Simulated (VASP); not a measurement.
Method: PBEsol GGA, VASP's PBE PAW potentials (set 64) (plane waves; VASP).

A VASP calculation is set up with these files.

**KPOINTS**
```
Automatic mesh
0
Gamma
9 9 9
0 0 0
```

**POSCAR**
```
Be2C
1.0
  0.0000000000   2.1799003144   2.1799003144
  2.1799003144   0.0000000000   2.1799003144
  2.1799003144   2.1799003144   0.0000000000
Be C
2 1
Direct
  0.2500000000   0.2500000000   0.2500000000
  0.7500000000   0.7500000000   0.7500000000
  1.0000000000   0.0000000000   1.0000000000
```

INCAR:
```
SYSTEM=Be2C
PREC=Accurate; ENCUT=520; LREAL=.FALSE.
LASPH=.TRUE.
EDIFF=1E-7; NELM=100; ALGO=Normal
ISMEAR=0; SIGMA=0.05
GGA=PS
ISIF=2
LWAVE=.FALSE.; LCHARG=.FALSE.
```

POTCAR, in this order: Be C (PBE.64 set). Program: vasp_std.

Output of the run:

**OSZICAR**
```
       N       E                     dE             d eps       ncg     rms          rms(c)
DAV:   1     0.452656276164E+01    0.45266E+01   -0.41219E+03   560   0.918E+02
DAV:   2    -0.190472903893E+02   -0.23574E+02   -0.21656E+02   904   0.126E+02
DAV:   3    -0.194181962799E+02   -0.37091E+00   -0.36364E+00   632   0.169E+01
DAV:   4    -0.194205239215E+02   -0.23276E-02   -0.23276E-02   984   0.149E+00
DAV:   5    -0.194205242051E+02   -0.28362E-06   -0.28362E-06   640   0.119E-02    0.516E+00
DAV:   6    -0.184621116325E+02    0.95841E+00   -0.39454E+00   568   0.110E+01    0.209E+00
DAV:   7    -0.184124351008E+02    0.49677E-01   -0.14348E-01   824   0.294E+00    0.122E+00
DAV:   8    -0.184000981344E+02    0.12337E-01   -0.96222E-03   568   0.118E+00    0.153E-01
DAV:   9    -0.184001042864E+02   -0.61520E-05   -0.78369E-05   920   0.917E-02    0.115E-01
DAV:  10    -0.184001264311E+02   -0.22145E-04   -0.11646E-04   624   0.722E-02    0.126E-02
DAV:  11    -0.184001225146E+02    0.39165E-05   -0.13242E-05   680   0.227E-02    0.523E-03
DAV:  12    -0.184001220507E+02    0.46397E-06   -0.33146E-06   672   0.120E-02    0.113E-03
DAV:  13    -0.184001221061E+02   -0.55472E-07   -0.27777E-08   464   0.190E-03
   1 F= -.18400122E+02 E0= -.18400122E+02  d E =-.131570E-11
```

OUTCAR:
```
------------------------ aborting loop because EDIFF is reached ----------------------------------------
  FORCE on cell =-STRESS in cart. coord.  units (eV):
  Direction    XX          YY          ZZ          XY          YZ          ZX
  --------------------------------------------------------------------------------------
  Total       -0.7687808     -0.7687808     -0.7687808     -0.0000000      0.0000000      0.0000000
  in kB      -59.4529214    -59.4529214    -59.4529214     -0.0000000      0.0000000      0.0000000
  external PRESSURE =     -59.4529214 kB  Pullay stress =       0.0000000 kB
  volume of cell :       20.72
      direct lattice vectors                 reciprocal lattice vectors
     0.000000000  2.179900314  2.179900314    -0.229368287  0.229368287  0.229368287
     2.179900314  0.000000000  2.179900314     0.229368287 -0.229368287  0.229368287
     2.179900314  2.179900314  0.000000000     0.229368287  0.229368287 -0.229368287
  FREE ENERGIE OF THE ION-ELECTRON SYSTEM (eV)
  ---------------------------------------------------
  free  energy   TOTEN  =       -18.4001221061 eV

  energy  without entropy=      -18.4001221061  energy(sigma->0) =      -18.40012211
```
(Selected blocks of OUTCAR.)

The compound is Be2C in the antifluorite structure. This cell is one point of a volume scan, at 1.03 of the reference volume.
